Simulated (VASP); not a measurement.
Calculation: HSE06 screened hybrid, VASP's PBE PAW potentials (set 64) (plane waves; VASP).

VASP ran on this input.

File KPOINTS:
```
Automatic mesh
0
Gamma
7 7 7
0 0 0
```

### INCAR
```
ISYM = 3
LMAXMIX = 4
LASPH = .TRUE.
ALGO = Normal
ISMEAR = 0
LCHARG = .FALSE.
HFSCREEN = 0.2   ! 1/Angstrom
LORBIT = 11
LWAVE = .FALSE.
ISPIN = 2   ! spin-polarised
GGA = PE   ! PBE
SYSTEM = NiO
NELM = 100
LREAL = .FALSE.
ENCUT = 400   ! plane-wave cut-off (eV)
SIGMA = 0.05
PREC = Accurate
EDIFF = 1E-6   ! SCF stop (eV)
LHFCALC = .TRUE.
PRECFOCK = Fast
ISIF = 2
AEXX = 0.25
```

**POSCAR**
```
NiO
1
    0.0000000000     2.1251960000     2.1251960000
    2.1251960000     0.0000000000     2.1251960000
    2.1251960000     2.1251960000     0.0000000000
Ni O
1 1
Direct
  0.0000000000   0.0000000000   0.0000000000
  0.5000000000   0.5000000000   0.5000000000
```

POTCAR, in this order: Ni O (PBE.64 set). Program: vasp_std. The INCAR's line for the spin-polarised start is left out here.

What VASP printed:

File OUTCAR:
```
 ion  position               nearest neighbor table
   1  0.000  0.000  0.000-   2 2.13   2 2.13   2 2.13   2 2.13   2 2.13   2 2.13
   2  0.500  0.500  0.500-   1 2.13   1 2.13   1 2.13   1 2.13   1 2.13   1 2.13
  LATTYP: Found a face centered cubic cell.
 ALAT       =     4.2503920000
 Subroutine PRICEL returns:
 Original cell was already a primitive cell.
 Subroutine GETGRP returns: Found 48 space group operations
The static configuration has the point symmetry O_h .
The dynamic configuration has the point symmetry O_h .
The overall configuration has the point symmetry O_h .
 Subroutine INISYM returns: Found 48 space group operations
 Subroutine IBZKPT returns following result:
 Found     20 irreducible k-points:

 Following reciprocal coordinates:
            Coordinates               Weight
  0.000000  0.000000  0.000000      1.000000
  0.142857  0.000000  0.000000      8.000000
  0.285714  0.000000  0.000000      8.000000
  0.428571  0.000000  0.000000      8.000000
  0.142857  0.142857  0.000000      6.000000
  0.285714  0.142857  0.000000     24.000000
  0.428571  0.142857  0.000000     24.000000
 -0.428571  0.142857  0.000000     24.000000
...
```

### OSZICAR
```
       N       E                     dE             d eps       ncg     rms          rms(c)
DAV:   1    -0.353707279964E+03   -0.35371E+03   -0.72285E+03  1101   0.134E+03
DAV:   2    -0.430135536113E+03   -0.76428E+02   -0.69142E+02  1160   0.254E+02
DAV:   3    -0.433966356742E+03   -0.38308E+01   -0.37316E+01  1195   0.641E+01
DAV:   4    -0.434002475473E+03   -0.36119E-01   -0.36099E-01  1128   0.617E+00
DAV:   5    -0.184703774136E+02    0.41553E+03   -0.10520E+01  1105   0.585E+01    0.149E+01
DAV:   6    -0.159040476984E+02    0.25663E+01   -0.89060E+00  1383   0.738E+01    0.138E+01
DAV:   7    -0.164076041864E+02   -0.50356E+00   -0.11854E+00  1175   0.146E+01    0.830E+00
DAV:   8    -0.163276487682E+02    0.79955E-01   -0.25946E-01  1228   0.169E+01    0.382E+00
DAV:   9    -0.163345994143E+02   -0.69506E-02   -0.70698E-02  1148   0.369E+00    0.215E+00
DAV:  10    -0.163323616726E+02    0.22377E-02   -0.74714E-03  1225   0.419E+00    0.153E+00
DAV:  11    -0.163315460213E+02    0.81565E-03   -0.35845E-03  1410   0.108E+00    0.863E-01
DAV:  12    -0.163315380645E+02    0.79568E-05   -0.60463E-04  1158   0.701E-01    0.480E-01
DAV:  13    -0.163314081526E+02    0.12991E-03   -0.18428E-04  1286   0.320E-01    0.261E-01
DAV:  14    -0.163314085448E+02   -0.39214E-06   -0.31001E-05  1182   0.230E-01    0.166E-01
DAV:  15    -0.163313937938E+02    0.14751E-04   -0.17955E-05  1198   0.939E-02    0.940E-02
DAV:  16    -0.163313942728E+02   -0.47899E-06   -0.43119E-06  1115   0.543E-02
   1 F= -.16331394E+02 E0= -.16331394E+02  d E =-.947170E-13  mag=     2.0000
```

OUTCAR:
```
------------------------ aborting loop because EDIFF is reached ----------------------------------------
  FORCE on cell =-STRESS in cart. coord.  units (eV):
  Direction    XX          YY          ZZ          XY          YZ          ZX
  --------------------------------------------------------------------------------------
  Total       -1.4974818     -1.4974818     -1.4974818     -0.0000000     -0.0000000      0.0000000
  in kB     -124.9813358   -124.9813358   -124.9813358     -0.0000000     -0.0000000      0.0000000
  external PRESSURE =    -124.9813358 kB  Pullay stress =       0.0000000 kB
  volume of cell :       19.20
      direct lattice vectors                 reciprocal lattice vectors
     0.000000000  2.125196000  2.125196000    -0.235272417  0.235272417  0.235272417
     2.125196000  0.000000000  2.125196000     0.235272417 -0.235272417  0.235272417
     2.125196000  2.125196000  0.000000000     0.235272417  0.235272417 -0.235272417
 POSITION                                       TOTAL-FORCE (eV/Angst)
 -----------------------------------------------------------------------------------
      0.00000      0.00000      0.00000        -0.000000      0.000000      0.000000
      2.12520      2.12520      2.12520         0.000000     -0.000000      0.000000
 -----------------------------------------------------------------------------------
    total drift:                                0.000041     -0.000016     -0.000010
  FREE ENERGIE OF THE ION-ELECTRON SYSTEM (eV)
  ---------------------------------------------------
  free  energy   TOTEN  =       -16.3313942728 eV

  energy  without entropy=      -16.3313942728  energy(sigma->0) =      -16.33139427

  exchange ACFDT corr.  =         0.00000000  see jH, gK, PRB 81, 115126

 total charge

# of ion       s       p       d       tot
------------------------------------------
    1        0.313   0.385   8.099   8.797
    2        1.574   3.499   0.000   5.073
--------------------------------------------------
tot          1.887   3.884   8.099  13.870

 magnetization (x)

# of ion       s       p       d       tot
------------------------------------------
    1        0.005   0.006   1.738   1.750
    2        0.026   0.199   0.000   0.224
--------------------------------------------------
tot          0.031   0.205   1.738   1.974
```
(Selected blocks of OUTCAR.)

File OUTCAR:
```
 val. band max:        5.4917875506   @ k =   0.4286   0.0000   0.0000

 cond. band min:       8.7151248118   @ k =   0.0000   0.0000   0.0000


 Fermi energy:         5.7297152212

 spin component 1

 k-point     1 :       0.0000    0.0000    0.0000
  band No.  band energies     occupation
      1     -15.1774      1.00000
      2       0.6465      1.00000
      3       0.6466      1.00000
      4       1.5855      1.00000
      5       1.5856      1.00000
      6       1.5856      1.00000
      7       3.5265      1.00000
      8       3.5265      1.00000
      9       3.5267      1.00000
     10       8.9865      0.00000
     11      25.5420      0.00000
     12      26.3913      0.00000
     13      26.3913      0.00000

 k-point     2 :       0.1429    0.0000    0.0000
  band No.  band energies     occupation
      1     -14.9565      1.00000
      2       0.2411      1.00000
      3       0.2412      1.00000
      4       1.0282      1.00000
      5       1.6371      1.00000
      6       1.6371      1.00000
      7       2.8817      1.00000
      8       4.0502      1.00000
      9       4.0504      1.00000
     10      10.2970      0.00000
     11      22.2169      0.00000
     12      25.5576      0.00000
     13      25.5576      0.00000

 k-point     3 :       0.2857    0.0000    0.0000
  band No.  band energies     occupation
      1     -14.4162      1.00000
      2      -0.7026      1.00000
      3      -0.4579      1.00000
      4      -0.4579      1.00000
      5       1.8620      1.00000
      6       1.8620      1.00000
      7       2.7706      1.00000
      8       4.9177      1.00000
      9       4.9178      1.00000
     10      12.2937      0.00000
     11      19.2302      0.00000
     12      23.3342      0.00000
     13      23.3342      0.00000

 k-point     4 :       0.4286    0.0000    0.0000
  band No.  band energies     occupation
      1     -13.9218      1.00000
...
```

At this cut-off the stress carries a Pulay error, which pulls relaxed volumes low. The run has a spin-polarised start. With one nickel atom in the cell, the order is ferromagnetic. NiO's ground state is antiferromagnetic and needs a larger cell, so the energy, gap and moments here are not those of the ground state.

The structure comes from a computed database's NiO entry; how it stands against other phases isn't given here. The cell was not relaxed at this level.
